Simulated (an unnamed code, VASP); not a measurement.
# HfS2 (1T-HfS2 monolayer) in two plane-wave programs, part 2 of 2

Wanted: the spread between two codes on one cell, functional and k mesh. Of the first pair: The structure shown is the start of the unnamed-code relaxation below; VASP solves that cell, so the two are compared at the walk's first step.

VASP 6.6.1 and the unnamed code.

So far: The starting structure; the unnamed code: relaxation, RPBE with D3(BJ); VASP: single point, RPBE with D3(BJ), start cell, pair 1.

**3. VASP: single point, RPBE with D3(BJ), start cell, pair 1 (continued)**

Level of this step: RPBE with D3(BJ); plane waves and PAW (S, Hf_pv) (VASP).

Numbers of over 12 decimals in the logs are rounded to 6 here.

From OUTCAR (step 3):

```text
ion  position               nearest neighbor table
   1  0.667  0.333  0.298-   3 2.65   3 2.65   3 2.65
   2  0.333  0.667  0.404-   3 2.64   3 2.64   3 2.64
   3  0.000  0.000  0.351-   2 2.64   2 2.64   2 2.64   1 2.65   1 2.65   1 2.65

  LATTYP: Found a hexagonal cell.
 ALAT       =     3.6400000000
 C/A-ratio  =     8.3033840659

 Subroutine GETGRP returns: Found 12 space group operations
 (whereof  6 operations were pure point group operations)

The static configuration has the point symmetry C_3v.
 The point group associated with its full space group is D_3d.

 Found     19 irreducible k-points:

   k-points           NKPTS =     19   k-points in BZ     NKDIM =     19   number of bands    NBANDS=     17

   dimension x,y,z NGX =    24 NGY =   24 NGZ =  200
   dimension x,y,z NGXF=    48 NGYF=   48 NGZF=  400

   ENCUT  =  400.0 eV  29.40 Ry    5.42 a.u.   5.94  5.94 49.29*2*pi/ulx,y,z

   NELECT =      22.0000    total number of electrons

 k-points in reciprocal lattice and weights: Automatic mesh
   0.00000000  0.00000000  0.00000000       0.007
   0.08333333  0.00000000  0.00000000       0.042
   0.16666667  0.00000000  0.00000000       0.042
   0.25000000  0.00000000  0.00000000       0.042
   0.33333333  0.00000000  0.00000000       0.042
   0.41666667  0.00000000  0.00000000       0.042
   0.50000000  0.00000000  0.00000000       0.021
   0.08333333  0.08333333  0.00000000       0.042
   0.16666667  0.08333333  0.00000000       0.083
[...]
0.33333333  0.25000000  0.00000000       0.083
   0.33333333  0.33333333  0.00000000       0.014

 dipolmoment           0.000000      0.000000      0.000008 electrons x Angstroem

 average (electrostatic) potential at core
       1 -94.9068       2 -94.9068       3 -47.4826

 E-fermi :  -3.9006

 k-point     1 :       0.0000    0.0000    0.0000
  band No.  band energies     occupation
    ...
      7      -6.4001      2.00000
      8      -6.4001      2.00000
      9      -5.4876      2.00000
     10      -4.3300      1.99963
     11      -4.3300      1.99963
     12      -2.2877      0.00000
     13      -2.2877      0.00000
     14      -2.1054      0.00000
     15       0.5256      0.00000
     16       0.5266      0.00000
    ...

 k-point     2 :       0.0833    0.0000    0.0000
  band No.  band energies     occupation
    ...
      7      -6.6479      2.00000
      8      -6.3717      2.00000
      9      -5.3055      2.00000
     10      -4.8104      2.00000
     11      -4.4991      1.99999
     12      -2.3350      0.00000
     13      -2.0847      0.00000
     14      -1.9323      0.00000
     15       0.2742      0.00000
     16       0.5236      0.00000
    ...

 k-point     3 :       0.1667    0.0000    0.0000
  band No.  band energies     occupation
    ...
      7      -7.0462      2.00000
      8      -6.3106      2.00000
      9      -5.7599      2.00000
     10      -5.1331      2.00000
     11      -4.8295      2.00000
     12      -2.5816      0.00000
     13      -1.6560      0.00000
     14      -1.5672      0.00000
     15       0.0638      0.00000
     16       0.5608      0.00000
    ...

 Edisp (eV)   -4.13673

  Total      -6.85485    -6.85485    -7.43244    -0.00000    -0.00000     0.00000
  in kB     -31.66787   -31.66786   -34.33619    -0.00000    -0.00000     0.00000
  external pressure =      -32.56 kB  Pullay stress =        0.00 kB

  energy-cutoff  :      400.00
  volume of cell :      346.81
      direct lattice vectors                 reciprocal lattice vectors
     3.640000000  0.000000000  0.000000000     0.274725275  0.158612735  0.000000000
    -1.820000000  3.152332000  0.000000000     0.000000000  0.317225470  0.000000000
     0.000000000  0.000000000 30.224318000     0.000000000  0.000000000  0.033085941

 POSITION                                       TOTAL-FORCE (eV/Angst)
 -----------------------------------------------------------------------------------
      1.82000      1.05078      9.00000         0.000000      0.000000      2.305700
      0.00000      2.10155     12.21216        -0.000000     -0.000000     -2.305700
      0.00000      0.00000     10.60608         0.000000     -0.000000      0.000000
 -----------------------------------------------------------------------------------
    total drift:                                0.000000     -0.000000      0.000835

  FREE ENERGIE OF THE ION-ELECTRON SYSTEM (eV)
  ---------------------------------------------------
  free  energy   TOTEN  =       -25.8931994760 eV

  energy  without entropy=      -25.8931935373  energy(sigma->0) =      -25.89319651

 vacuum level on the upper side and lower side of the slab         1.871         1.871

 total charge
# of ion       s       p       d       tot
------------------------------------------
    1        1.350   2.374   0.000   3.724
    2        1.350   2.374   0.000   3.724
    3        0.294   6.433   1.301   8.028
--------------------------------------------------
tot          2.994  11.181   1.301  15.475

[... 3 further parts left out ...]
```

**4. Side by side**

Known differences besides the potentials themselves: the unnamed code cuts the interaction across the vacuum, VASP repeats the sheet with a dipole correction (LDIPOL); the data sets hold 38 valence electrons in the unnamed code (on its default PAW (the set named soft_2) files) and 22 in VASP; the cutoff is 420 eV in the unnamed code and 400 eV in VASP; the unnamed code makes its cores anew for this functional, VASP keeps those of its PBE data sets. Total energies have different zeros and are not compared.

Forces (eV/Å; atoms numbered as in POSCAR):

| atom | unnamed code x, y, z | VASP x, y, z |
| --- | --- | --- |
| S1 | 0.000, 0.000, 2.239 | 0.000, 0.000, 2.306 |
| S2 | 0.000, 0.000, -2.239 | 0.000, 0.000, -2.306 |
| Hf3 | 0.000, 0.000, 0.000 | 0.000, 0.000, 0.000 |

The forces differ by 32 meV/Å r.m.s., which is 2.9 % of the r.m.s. force of 1.087 eV/Å (both taken over all components). Where the cell holds vacuum, a pressure given here is an average over it and none of the material.

**5. The unnamed code: relaxation, RPBE with D3(BJ)**

This run makes the geometry at which the two programs are then compared.

The structure compared here is the end of the unnamed-code relaxation.

This is the run of step 2 again, met here at its other cell.

**6. VASP: single point, RPBE with D3(BJ), relaxed cell, pair 2**

The same cell, functional, mesh and smearing now go to VASP, with its own data sets.

The input, INCAR:

```
SYSTEM = HfS2
PREC = Accurate
ENCUT = 400
EDIFF = 1E-06
NELM = 120
ISMEAR = -1
SIGMA = 0.05
LREAL = .FALSE.
ALGO = Normal
GGA = RP
IVDW = 12
NBANDS = 17
LASPH = .TRUE.
LORBIT = 11
LWAVE = .FALSE.
LCHARG = .FALSE.
ISIF = 2
LDIPOL = .TRUE.
IDIPOL = 3
DIPOL = 0.5 0.5 0.351
LVHAR = .TRUE.
GGA_COMPAT = .FALSE.
EFERMI = MIDGAP
NELMDL = -8
```

The input, POSCAR:

```
HfS2
1.0
    3.4562761031      0.0000000000      0.0000000000
   -1.7281380515      2.9932229078      0.0000000000
    0.0000000000      0.0000000000     30.2243183846
S Hf
2 1
Direct
    0.6666666667      0.3333333333      0.3015174635
    0.3333333333      0.6666666667      0.4003067736
    0.0000000000      0.0000000000      0.3509121185
```

The input, KPOINTS:

```
Automatic mesh
0
Gamma
12 12 1
0 0 0
```

PAW data sets: S and Hf_pv (PBE family, release 64).

Run with:

```
> mpirun -np 1 vasp_std
```

Log:

```text
[banner, memory and clock lines left out]
running    1 mpi-ranks, on    1 nodes
[...]
[... a notice as in an earlier step ...]

 LDA part: xc-table for (Slater+PW92), standard interpolation
 POSCAR, INCAR and KPOINTS ok, starting setup
[...]
entering main loop
       N       E                     dE             d eps       ncg     rms          rms(c)
DAV:   1     0.109876054286E+03    0.10988E+03   -0.85533E+03   798   0.758E+02
DAV:   2    -0.993129464550E+01   -0.11981E+03   -0.11594E+03   891   0.163E+02
DAV:   3    -0.230348491374E+02   -0.13104E+02   -0.13060E+02   884   0.559E+01
DAV:   4    -0.232256434671E+02   -0.19079E+00   -0.19039E+00   979   0.839E+00
[...]
DAV:  25    -0.216772597625E+02   -0.13566E-05   -0.19187E-08   760   0.431E-04    0.120E-03
DAV:  26    -0.216772609879E+02   -0.12254E-05   -0.15615E-08   707   0.355E-04    0.141E-04
DAV:  27    -0.216772611275E+02   -0.13963E-06   -0.58270E-10   691   0.117E-04
   1 F= -.26572227E+02 E0= -.26572216E+02  d E =-.226779E-04
```

From OUTCAR (step 6):

```text
 Edisp (eV)   -4.89497

  Total      -0.24855    -0.24855    -0.23309    -0.00000     0.00000    -0.00000
  in kB      -1.27354    -1.27354    -1.19432    -0.00000     0.00000    -0.00000
  external pressure =       -1.25 kB  Pullay stress =        0.00 kB

 POSITION                                       TOTAL-FORCE (eV/Angst)
 -----------------------------------------------------------------------------------
      1.72814      0.99774      9.11316        -0.000000      0.000000      0.067649
     -0.00000      1.99548     12.09900         0.000000     -0.000000     -0.067649
      0.00000      0.00000     10.60608         0.000000      0.000000      0.000000
 -----------------------------------------------------------------------------------
    total drift:                               -0.000000      0.000000     -0.000017

  FREE ENERGIE OF THE ION-ELECTRON SYSTEM (eV)
  ---------------------------------------------------
  free  energy   TOTEN  =       -26.5722270367 eV

  energy  without entropy=      -26.5722043588  energy(sigma->0) =      -26.57221570

[... 1 part as in an earlier step ...]

[... 2 further parts left out ...]
[key lines of the parts left out:]
E-fermi :  -3.5443
```

**7. Comparison**

What differs besides the data sets and the points named for the pairs above, as far as they apply: the data sets hold 38 valence electrons in the unnamed code (on its default PAW (the set named soft_2) files) and 22 in VASP. Total energies have different zeros and are not compared.

Both answers:

| quantity | unnamed code | VASP | difference |
| --- | --- | --- | --- |
| gap on the k mesh (eV) | 0.716 | 0.741 | -0.025 |

Forces (eV/Å; atoms numbered as in POSCAR):

| atom | unnamed code x, y, z | VASP x, y, z |
| --- | --- | --- |
| S1 | 0.000, 0.000, -0.001 | 0.000, 0.000, 0.068 |
| S2 | 0.000, 0.000, 0.001 | 0.000, 0.000, -0.068 |
| Hf3 | 0.000, 0.000, 0.000 | 0.000, 0.000, 0.000 |

The forces differ by 32 meV/Å r.m.s., where the r.m.s. force is 0.000 eV/Å in the unnamed code and 0.032 eV/Å in VASP: the atoms lie near their places of rest in the unnamed code, so a percentage would say little (all taken over all components). A gap on the mesh is an upper bound, since the band edges may lie between its points; neither run holds spin-orbit coupling, which can move the band edges of a compound of Hf. Where the cell holds vacuum, a pressure given here is an average over it and none of the material.

**8. Outcome**

| Item | Value |
| --- | --- |
| r.m.s. force difference (single point, RPBE with D3(BJ), start cell, pair 1) | 2.9 % of the r.m.s. force |
| r.m.s. force difference (single point, RPBE with D3(BJ), relaxed cell, pair 2) | 32 meV/Å |

The r.m.s. force difference is 32 meV/Å (single point, RPBE with D3(BJ), relaxed cell, pair 2), beyond the 12 meV/Å picked in this series as the mark of a large difference. The data sets hold unlike numbers of valence electrons (38 in the unnamed code and 22 in VASP), so part of the differences may come from the potentials. What causes the difference of the single point, RPBE with D3(BJ), relaxed cell, pair 2 pair stays open here. How closely two codes agree says nothing of how well the functional describes the real material.

[Lines on the potential files, build, host, timing and source positions are cut from VASP's logs without a mark.]

[Logs are printed without paths, hosts, clocks, repeated set-up lines and the standing remarks that a program may print on its own settings, such as how far it seeks lower states.]

[Hosts, paths, dates, database ids (printed as entryN), source tags and the programs' standing remarks are cut or masked in the printed files.]

[VASP runs that did not converge can be left out without a line of their own.]
